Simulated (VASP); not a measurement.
These are r2SCAN meta-GGA, VASP's PBE PAW potentials (set 64) (plane waves; VASP) values and carry that method's errors.

VASP ran on this input.

INCAR:
```
# general
SYSTEM  = SiS2
PREC    = Accurate
ENCUT   = 400
LREAL   = .FALSE.
LASPH   = .TRUE.

# electronic loop
EDIFF   = 1E-7
NELM    = 100
ALGO    = Normal
LMIXTAU = .TRUE.

# smearing
ISMEAR  = -5

# functional
METAGGA = R2SCAN

# ions
ISIF    = 2

# output
LWAVE   = .FALSE.
LCHARG  = .FALSE.
LORBIT  = 11
NEDOS   = 601

# other
LEFG    = .TRUE.
```

File KPOINTS:
```
Automatic mesh
0
Gamma
6 6 6
0 0 0
```

POSCAR:
```
SiS2
1
   -2.7692457308     2.8572769350     4.9022851125
    2.7692457308    -2.8572769350     4.9022851125
    2.7692457308     2.8572769350    -4.9022851125
Si S
2 4
Direct
  0.0000000000   0.7500000000   0.7500000000
  0.0000000000   0.2500000000   0.2500000000
  0.6814271685   0.8846088754   0.7968182932
  0.0877905821   0.3846088754   0.7031817068
  0.9122094179   0.6153911246   0.2968182932
  0.3185728315   0.1153911246   0.2031817068
```

File KPOINTS_OPT:
```
k-points along high-symmetry lines
5
Line-mode
Reciprocal
  0.000000   0.000000   0.000000 ! GAMMA
 -0.500000  -0.500000   0.500000 ! X

 -0.500000  -0.500000   0.500000 ! X
 -0.335799  -0.664201   0.664201 ! F_0

  0.335799  -0.335799   0.335799 ! SIGMA_0
  0.000000   0.000000   0.000000 ! GAMMA

  0.000000   0.000000   0.000000 ! GAMMA
  0.333763  -0.333763  -0.333763 ! LAMBDA_0

 -0.333763  -0.666237   0.333763 ! G_0
 -0.500000  -0.500000   0.500000 ! X

  0.000000   0.000000   0.000000 ! GAMMA
  0.500000  -0.500000   0.000000 ! R

  0.500000  -0.500000   0.000000 ! R
  0.250000  -0.750000   0.250000 ! W

  0.250000  -0.750000   0.250000 ! W
  0.000000  -0.500000   0.000000 ! S

  0.000000  -0.500000   0.000000 ! S
  0.000000   0.000000   0.000000 ! GAMMA

  0.000000   0.000000   0.000000 ! GAMMA
  0.000000  -0.500000   0.500000 ! T

  0.000000  -0.500000   0.500000 ! T
  0.250000  -0.750000   0.250000 ! W
```

POTCAR, in this order: Si S (PBE.64 set). Program: vasp_std.

The resulting files:

**OSZICAR**
```
       N       E                     dE             d eps       ncg     rms          rms(c)
DAV:   1     0.123201018054E+03    0.12320E+03   -0.11562E+04  1840   0.110E+03
DAV:   2    -0.487276500582E+02   -0.17193E+03   -0.16576E+03  2624   0.206E+02
DAV:   3    -0.609226044862E+02   -0.12195E+02   -0.12116E+02  2216   0.633E+01
DAV:   4    -0.611944311034E+02   -0.27183E+00   -0.27106E+00  2400   0.107E+01
DAV:   5    -0.612014715717E+02   -0.70405E-02   -0.70363E-02  2224   0.171E+00    0.186E+01
DAV:   6    -0.557477178011E+02    0.54538E+01   -0.22655E+00  2132   0.945E+00    0.140E+01
DAV:   7    -0.515103280575E+02    0.42374E+01   -0.13840E+00  2064   0.851E+00    0.139E+00
DAV:   8    -0.544804103014E+02   -0.29701E+01   -0.17466E+00  1928   0.924E+00    0.196E+00
DAV:   9    -0.537448627387E+02    0.73555E+00   -0.22172E-01  2032   0.420E+00    0.127E+00
DAV:  10    -0.541615128919E+02   -0.41665E+00   -0.18059E-01  1872   0.407E+00    0.499E-01
DAV:  11    -0.541717572062E+02   -0.10244E-01   -0.31314E-02  2116   0.155E+00    0.160E-01
DAV:  12    -0.541716855418E+02    0.71664E-04   -0.43205E-03  2068   0.690E-01    0.144E-01
DAV:  13    -0.541711301382E+02    0.55540E-03   -0.18028E-03  2036   0.445E-01    0.897E-02
DAV:  14    -0.541705863004E+02    0.54384E-03   -0.54274E-03  1892   0.716E-01    0.461E-02
DAV:  15    -0.541733019639E+02   -0.27157E-02   -0.10303E-03  1904   0.330E-01    0.497E-02
DAV:  16    -0.541735608406E+02   -0.25888E-03   -0.18401E-04  2200   0.117E-01    0.857E-03
DAV:  17    -0.541735513331E+02    0.95074E-05   -0.28891E-05  2012   0.509E-02    0.171E-02
DAV:  18    -0.541735607886E+02   -0.94554E-05   -0.30370E-06  2188   0.192E-02    0.150E-02
DAV:  19    -0.541735703199E+02   -0.95313E-05   -0.32997E-06  2044   0.145E-02    0.743E-03
DAV:  20    -0.541735744711E+02   -0.41512E-05   -0.37494E-06  1984   0.181E-02    0.265E-03
DAV:  21    -0.541735745156E+02   -0.44515E-07   -0.32009E-07  1784   0.596E-03
   1 F= -.54173575E+02 E0= -.54173575E+02  d E =0.000000E+00
       N       E                     dE             ncg
       N       E                     dE             ncg
```

OUTCAR:
```
------------------------ aborting loop because EDIFF is reached ----------------------------------------
  FORCE on cell =-STRESS in cart. coord.  units (eV):
  Direction    XX          YY          ZZ          XY          YZ          ZX
  --------------------------------------------------------------------------------------
  Total        0.0343566      0.0618692      0.0964070      0.0000000      0.0000000      0.0000000
  in kB        0.3547713      0.6388704      0.9955131      0.0000000      0.0000000      0.0000000
  external PRESSURE =       0.6630516 kB  Pullay stress =       0.0000000 kB
  volume of cell :      155.16
      direct lattice vectors                 reciprocal lattice vectors
    -2.769245731  2.857276935  4.902285113     0.000000000  0.174991788  0.101993252
     2.769245731 -2.857276935  4.902285113     0.180554580  0.000000000  0.101993252
     2.769245731  2.857276935 -4.902285113     0.180554580  0.174991788  0.000000000
 POSITION                                       TOTAL-FORCE (eV/Angst)
 -----------------------------------------------------------------------------------
      4.15387      0.00000      0.00000         0.000000      0.000000     -0.000000
      1.38462      0.00000      0.00000        -0.000000      0.000000     -0.000000
      2.76925      1.69618      3.77092         0.000000      0.013550      0.004254
      2.76925      1.16109     -1.13136        -0.000000     -0.013550      0.004254
     -0.00000      1.69618      6.03365        -0.000000      0.013550     -0.004254
     -0.00000      1.16109      1.13136        -0.000000     -0.013550     -0.004254
 -----------------------------------------------------------------------------------
    total drift:                               -0.000000     -0.000000      0.000000
  FREE ENERGIE OF THE ION-ELECTRON SYSTEM (eV)
  ---------------------------------------------------
  free  energy   TOTEN  =       -54.1735745156 eV

  energy  without entropy=      -54.1735745156  energy(sigma->0) =      -54.17357452

 total charge

# of ion       s       p       d       tot
------------------------------------------
    1        0.692   0.875   0.000   1.567
    2        0.692   0.875   0.000   1.567
    3        1.340   2.436   0.000   3.777
    4        1.340   2.436   0.000   3.777
    5        1.340   2.436   0.000   3.777
    6        1.340   2.436   0.000   3.777
--------------------------------------------------
tot          6.745  11.496   0.000  18.241

 Electric field gradients after diagonalization (V/A^2)
 (convention: |V_zz| > |V_xx| > |V_yy|)
----------------------------------------------------------------------
 ion       V_xx      V_yy      V_zz     asymmetry (V_yy - V_xx)/ V_zz
----------------------------------------------------------------------
   1       4.322     2.245    -6.568       0.316
   2       4.322     2.245    -6.568       0.316
   3     101.402    20.491  -121.893       0.664
   4     101.402    20.491  -121.892       0.664
   5     101.402    20.491  -121.892       0.664
   6     101.402    20.491  -121.893       0.664
```
(Selected blocks of OUTCAR.)

The compound is SiS2 in the sg72 structure. It was relaxed first.
